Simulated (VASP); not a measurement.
Input:

```yaml
crystal:
  lattice:
    - [1.46422, -2.53611, 0.00000]
    - [1.46422, 2.53611, 0.00000]
    - [0.00000, 0.00000, 4.64226]
  atoms:
    - { symbol: Ti, position: [0.33333, 0.66667, 0.25000] }
    - { symbol: Ti, position: [0.66667, 0.33333, 0.75000] }
```

Method: PBE GGA, VASP's PBE PAW potentials (set 64) (plane waves; VASP). Numerical set-up: 480 eV cut-off, 14×14×8 Γ-centred mesh, first-order Methfessel-Paxton smearing of 0.10 eV, potentials Ti_sv.

Each row applies one change to this cell, which was relaxed at other settings and keeps the small stress of the first row; at a fixed cut-off the stress holds a Pulay part, so it need not integrate to ΔE exactly. Stress is in GPa, positive when the cell is compressed.

| change | ΔE (meV/atom) | σxx | σyy | σzz | largest shear component, with its sign (GPa) | largest force (eV/Å) |
|---|---|---|---|---|---|---|
| none | 0.0 | 0.62 | 0.62 | 0.43 | 0.00 | 0.000 |
| biaxial strain of +0.5 % in the yz plane | 0.0 | -0.02 | -0.77 | -0.91 | 0.00 | 0.012 |
| uniaxial strain of +0.5 % along y with the ions relaxed | -0.2 | 0.29 | -0.37 | 0.06 | 0.00 | 0.005 |
| atom 2 (Ti) moved by -0.100 Å along y | (withheld) | (withheld) | (withheld) | (withheld) | (withheld) | (withheld) |
| atom 1 (Ti) moved by -0.025 Å along y | 0.3 | 0.32 | 0.91 | 0.44 | 0.00 | 0.042 |
| isotropic strain of +1.5 % | (withheld) | (withheld) | (withheld) | (withheld) | (withheld) | (withheld) |
| biaxial strain of -0.5 % in the xy plane | 1.6 | 1.97 | 1.97 | 1.20 | 0.00 | 0.000 |
| atom 2 (Ti) moved by 0.200 Å along x | 16.6 | 0.44 | 0.03 | 0.79 | -2.19 | 0.301 |

What belongs in the gaps?

- atom 2 (Ti) moved by -0.100 Å along y, ΔE (meV/atom): 4.4
- atom 2 (Ti) moved by -0.100 Å along y, σxx: 1.60
- atom 2 (Ti) moved by -0.100 Å along y, σyy: -0.52
- atom 2 (Ti) moved by -0.100 Å along y, σzz: 0.56
- atom 2 (Ti) moved by -0.100 Å along y, largest shear component, with its sign (GPa): 0.00
- atom 2 (Ti) moved by -0.100 Å along y, largest force (eV/Å): 0.164
- isotropic strain of +1.5 %, ΔE (meV/atom): 8.3
- isotropic strain of +1.5 %, σxx: -4.05
- isotropic strain of +1.5 %, σyy: -4.05
- isotropic strain of +1.5 %, σzz: -4.35
- isotropic strain of +1.5 %, largest shear component, with its sign (GPa): 0.00
- isotropic strain of +1.5 %, largest force (eV/Å): 0.000

Failed runs are left out, and for metals the shear rows, which the mesh's noise covers.

The compound is Ti in the hcp structure.
